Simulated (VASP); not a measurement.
Input:

```yaml
crystal:
  lattice:
    - [1.86000, -3.22161, 0.00000]
    - [1.86000, 3.22161, 0.00000]
    - [0.00000, 0.00000, 5.70000]
  atoms:
    - { symbol: Mn, position: [0.00000, 0.00000, 0.50000], spin: 3.5 }
    - { symbol: Mn, position: [0.00000, 0.00000, 0.00000], spin: 3.5 }
    - { symbol: As, position: [0.33333, 0.66667, 0.25000] }
    - { symbol: As, position: [0.66667, 0.33333, 0.75000] }
```

Calculation: PBEsol GGA, VASP's PBE PAW potentials (set 64) (plane waves; VASP 6.6.1). Settings: 300 eV cut-off, 5×5×3 Γ-centred mesh, Fermi-Dirac smearing of 0.10 eV, potentials Mn_pv As.

The moments were started parallel, and other spin orders were not tried in this run.

Question: Give the spin-up energies of bands 12 to 25 at the high-symmetry points, in eV from the Fermi level.

Answer: 
```
band      Γ      M      K      A      L      H
----  -----  -----  -----  -----  -----  -----
12    -3.40  -3.90  -3.75  -3.47  -3.50  -4.69
13    -2.87  -3.47  -3.75  -3.47  -3.43  -3.54
14    -2.87  -3.30  -2.70  -3.47  -3.43  -3.54
15    -2.65  -2.30  -2.52  -2.48  -2.46  -2.47
16    -2.65  -2.14  -2.18  -2.48  -2.46  -2.47
17    -1.80  -2.09  -2.18  -2.48  -2.20  -2.08
18    -1.80  -2.04  -1.98  -2.48  -2.20  -2.08
19    -0.44  -2.03  -1.98  -1.00  -1.87  -1.51
20     0.61  -1.84  -1.61  -1.00  -1.87  -1.51
21     0.61  -1.58  -0.42   2.06   0.51  -1.42
22     1.55  -0.55  -0.42   2.06   0.51  -1.42
23     2.88   1.08   0.29   2.06   1.33   2.75
24     2.88   3.17   0.29   2.06   1.33   2.75
25     3.78   4.71   2.91   5.46   4.07   5.56
```

Question: Give the spin-down energies of bands 12 to 25 at the high-symmetry points, in eV from the Fermi level.

Answer: 
```
band      Γ      M      K      A      L      H
----  -----  -----  -----  -----  -----  -----
12    -1.04  -3.01  -2.87  -1.87  -2.28  -4.30
13    -0.08  -2.58  -2.87  -1.87  -2.21  -2.07
14    -0.08  -1.92  -2.56  -1.87  -2.21  -2.07
15     0.10  -1.23   0.05   0.46   0.00   0.52
16     0.10   0.75   0.75   0.46   0.00   0.52
17     0.63   0.81   0.75   0.46   1.01   0.64
18     0.63   0.84   1.07   0.46   1.01   0.64
19     1.32   0.89   1.07   0.81   1.13   1.24
20     1.32   1.42   1.10   0.81   1.13   1.24
21     1.47   1.44   1.83   3.23   2.16   1.53
22     2.55   2.02   1.83   3.23   2.16   1.53
23     3.94   3.29   2.45   3.23   3.05   4.07
24     4.37   4.49   2.45   3.23   3.05   4.07
25     4.37   4.98   4.36   6.07   4.62   6.19
```

It has no gap at this level: it comes out as a metal or semimetal.

The structure is a typed MnAs crystal. The cell was not relaxed at this level. The k-mesh is coarse (spacing up to 0.39 per Å, 2π included), so the numbers may not be converged in it.
